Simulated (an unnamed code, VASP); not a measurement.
# TiSe2 (2H TiSe2 monolayer): VASP beside the unnamed code, part 2 of 2

Aim: how closely do two programs agree when they are given the same cell, functional and k mesh? Of the first pair: The structure shown is the end of the unnamed-code relaxation below.

VASP 6.6.1 and the unnamed code.

So far. Step 4 (Comparison): The largest component of a force difference here is 20 meV/Å. A gap on the mesh is an upper bound, since the band edges may lie between its points. Where the cell holds vacuum, a pressure given here is an average over it and none of the material.

### Step 6. VASP: single point, PBE, start cell, pair 2

Level of this step: PBE, no spin polarisation; plane waves and PAW (Ti_sv, Se) (VASP).

The same cell, functional, mesh and smearing now go to VASP, with its own data sets.

INCAR

```
SYSTEM = TiSe2
PREC = Accurate
ENCUT = 400
EDIFF = 1E-06
NELM = 120
ISMEAR = -1
SIGMA = 0.05
LREAL = .FALSE.
ALGO = Normal
GGA = PE
NBANDS = 18
LASPH = .TRUE.
LORBIT = 11
LWAVE = .FALSE.
LCHARG = .FALSE.
ISIF = 2
GGA_COMPAT = .FALSE.
EFERMI = MIDGAP
```

POSCAR

```
TiSe2
1.0
    3.5672000000      0.0000000000      0.0000000000
   -1.7836000000      3.0892860000      0.0000000000
    0.0000000000      0.0000000000     16.6300000000
Ti Se
1 2
Direct
    0.0000000000      0.0000000000      0.5000000000
    0.3333333333      0.6666666667      0.6090352375
    0.3333333333      0.6666666667      0.3909647625
```

KPOINTS

```
Automatic mesh
0
Gamma
6 6 1
0 0 0
```

The projector-augmented-wave data sets are Ti_sv and Se (PBE family, release 64).

The run is started by

```
mpirun -np 1 vasp_std
```

Numbers of over 12 decimals in the logs are rounded to 6 here.

Output:

```text
[... set-up lines as in an earlier step ...]
 entering main loop
       N       E                     dE             d eps       ncg     rms          rms(c)
DAV:   1     0.143318486195E+03    0.14332E+03   -0.10123E+04   308   0.911E+02
DAV:   2    -0.131436900410E+01   -0.14463E+03   -0.14218E+03   326   0.242E+02
DAV:   3    -0.201789250488E+02   -0.18865E+02   -0.18636E+02   422   0.766E+01
DAV:   4    -0.211276016637E+02   -0.94868E+00   -0.94564E+00   350   0.158E+01
[...]
DAV:  21    -0.173277649788E+02   -0.95569E-05   -0.98084E-07   218   0.553E-03    0.469E-04
DAV:  22    -0.173277663966E+02   -0.14178E-05   -0.71761E-08   158   0.175E-03    0.359E-04
DAV:  23    -0.173277668911E+02   -0.49452E-06   -0.28988E-08   158   0.643E-04
   1 F= -.17327767E+02 E0= -.17325474E+02  d E =-.458508E-02
```

Hardware: 1 MPI rank of AMD EPYC 9R45 (Zen 5), shared host.

OUTCAR, selected parts (step 6):

```text
  Total       -2.7506872     -2.7506875     -7.6454148      0.0000000      0.0000000     -0.0000000
  in kB      -24.0477233    -24.0477261    -66.8395954      0.0000000      0.0000000     -0.0000000
  external PRESSURE =     -38.3116816 kB  Pullay stress =       0.0000000 kB

 POSITION                                       TOTAL-FORCE (eV/Angst)
 -----------------------------------------------------------------------------------
      0.00000      0.00000      8.31500         0.000000     -0.000000      0.000000
     -0.00000      2.05952     10.12826        -0.000000      0.000000     -2.088493
     -0.00000      2.05952      6.50174        -0.000000     -0.000000      2.088493
 -----------------------------------------------------------------------------------
    total drift:                                0.000000      0.000000     -0.000000

  FREE ENERGIE OF THE ION-ELECTRON SYSTEM (eV)
  ---------------------------------------------------
  free  energy   TOTEN  =       -17.3277668911 eV

  energy  without entropy=      -17.3231818077  energy(sigma->0) =      -17.32547435

[... 3 further parts left out ...]
[key lines of the parts left out:]
E-fermi :  -2.0503
```

### Step 7. Side by side

What differs besides the data sets and the points named for the pairs above, as far as they apply: the data sets hold 44 valence electrons in the unnamed code (on its default PAW (the set named soft_2) files) and 24 in VASP; the cutoff is 420 eV in the unnamed code and 400 eV in VASP. Total energies have different zeros and are not compared.

Forces (eV/Å; atoms numbered as in POSCAR):

```csv
atom,"unnamed code x, y, z","VASP x, y, z"
Ti1,"0.000, 0.000, 0.000","0.000, 0.000, 0.000"
Se2,"0.000, 0.000, -2.103","0.000, 0.000, -2.088"
Se3,"0.000, 0.000, 2.103","0.000, 0.000, 2.088"
```

The forces differ by 6.7 meV/Å r.m.s., which is 0.7 % of the r.m.s. force of 0.985 eV/Å (both taken over all components). Where the cell holds vacuum, a pressure given here is an average over it and none of the material.

### Step 8. The unnamed code: relaxation, PBE

This run makes the geometry at which the two programs are then compared.

The structure compared here is the end of the unnamed-code relaxation.

This is the run of step 5 again, met here at its other cell.

### Step 9. VASP: single point, PBE, cell relaxed in part, pair 3

The same cell, functional, mesh and smearing now go to VASP, with its own data sets.

INCAR: that of step 6 with these lines changed.

```diff
@@ -2,3 +2,3 @@
 PREC = Accurate
-ENCUT = 400
+ENCUT = 500
 EDIFF = 1E-06
```

POSCAR

```
TiSe2
1.0
    3.4971418224      0.0000000000      0.0000000000
   -1.7485709112      3.0286136588      0.0000000000
    0.0000000000      0.0000000000     16.6300000000
Ti Se
1 2
Direct
    0.0000000000      0.0000000000      0.5000000000
    0.3333333333      0.6666666667      0.5972833395
    0.3333333333      0.6666666667      0.4027166605
```

KPOINTS is that of step 6.

The run is started by

```
mpirun -np 1 vasp_std
```

Output:

```text
[... set-up lines as in an earlier step ...]
 entering main loop
       N       E                     dE             d eps       ncg     rms          rms(c)
DAV:   1     0.164791497244E+03    0.16479E+03   -0.11334E+04   300   0.107E+03
DAV:   2     0.247558459804E+01   -0.16232E+03   -0.15814E+03   320   0.260E+02
DAV:   3    -0.194454381943E+02   -0.21921E+02   -0.21599E+02   424   0.870E+01
DAV:   4    -0.207932533591E+02   -0.13478E+01   -0.13435E+01   342   0.199E+01
[...]
DAV:  19    -0.178365930982E+02   -0.22097E-04   -0.18046E-06   238   0.838E-03    0.897E-04
DAV:  20    -0.178365984181E+02   -0.53198E-05   -0.35365E-07   212   0.240E-03    0.493E-04
DAV:  21    -0.178365992002E+02   -0.78214E-06   -0.30872E-08   164   0.795E-04
   1 F= -.17836599E+02 E0= -.17836425E+02  d E =-.349225E-03
```

Parts of OUTCAR (step 9):

```text
  Total        0.0325837      0.0325837      0.0038750      0.0000000     -0.0000000      0.0000000
  in kB        0.2963884      0.2963884      0.0352479      0.0000000     -0.0000000      0.0000000
  external PRESSURE =       0.2093416 kB  Pullay stress =       0.0000000 kB

 POSITION                                       TOTAL-FORCE (eV/Angst)
 -----------------------------------------------------------------------------------
      0.00000      0.00000      8.31500        -0.000000     -0.000000      0.000000
     -0.00000      2.01908      9.93282         0.000000      0.000000      0.005030
     -0.00000      2.01908      6.69718         0.000000      0.000000     -0.005030
 -----------------------------------------------------------------------------------
    total drift:                                0.000000     -0.000000     -0.000000

  FREE ENERGIE OF THE ION-ELECTRON SYSTEM (eV)
  ---------------------------------------------------
  free  energy   TOTEN  =       -17.8365992002 eV

  energy  without entropy=      -17.8362499756  energy(sigma->0) =      -17.83642459

[... 2 parts as in an earlier step ...]

[... 1 further part left out ...]
[key lines of the parts left out:]
E-fermi :  -2.0930
```

### Step 10. Side by side

What differs besides the data sets and the points named for the pairs above, as far as they apply: the data sets hold 44 valence electrons in the unnamed code (on its default PAW (the set named soft_2) files) and 24 in VASP. Total energies have different zeros and are not compared.

Compared:

```csv
quantity,unnamed code,VASP,difference
pressure (GPa),-0.01,0.02,-0.03
gap on the k mesh (eV),0.633,0.632,+0.002
```

The largest component of a force difference here is 20 meV/Å. A gap on the mesh is an upper bound, since the band edges may lie between its points. Where the cell holds vacuum, a pressure given here is an average over it and none of the material.

### Step 11. Results

```yaml
difference_in_gap_on_the_k_mesh_single_point_pbe_cell_relaxed_in_part_pair_1: 0.0020 eV
r_m_s_force_difference_single_point_pbe_cell_relaxed_in_part_pair_1: 9.4 meV/Å
r_m_s_force_difference_single_point_pbe_start_cell_pair_2: 0.68 % of the r.m.s. force
difference_in_gap_on_the_k_mesh_single_point_pbe_cell_relaxed_in_part_pair_3: 0.0016 eV
r_m_s_force_difference_single_point_pbe_cell_relaxed_in_part_pair_3: 9.4 meV/Å
```

What this shows: The r.m.s. force difference is 9.4 meV/Å (single point, PBE, cell relaxed in part, pair 3), within the 12 meV/Å picked in this series as the mark of a large difference. The data sets hold unlike numbers of valence electrons (44 in the unnamed code and 24 in VASP), so part of the differences may come from the potentials. Pairs 1 and 3 hold one cell, so they aren't independent. How closely two codes agree says nothing of how well the functional describes the real material.

[Lines on the potential files, build, host, timing and source positions are cut from VASP's logs without a mark.]

[Logs are printed without paths, hosts, clocks, repeated set-up lines and the standing remarks that a program may print on its own settings, such as how far it seeks lower states.]

[Hosts, paths, dates, database ids (printed as entryN), source tags and the programs' standing remarks are cut or masked in the printed files.]

[VASP runs that did not converge can be left out without a line of their own.]
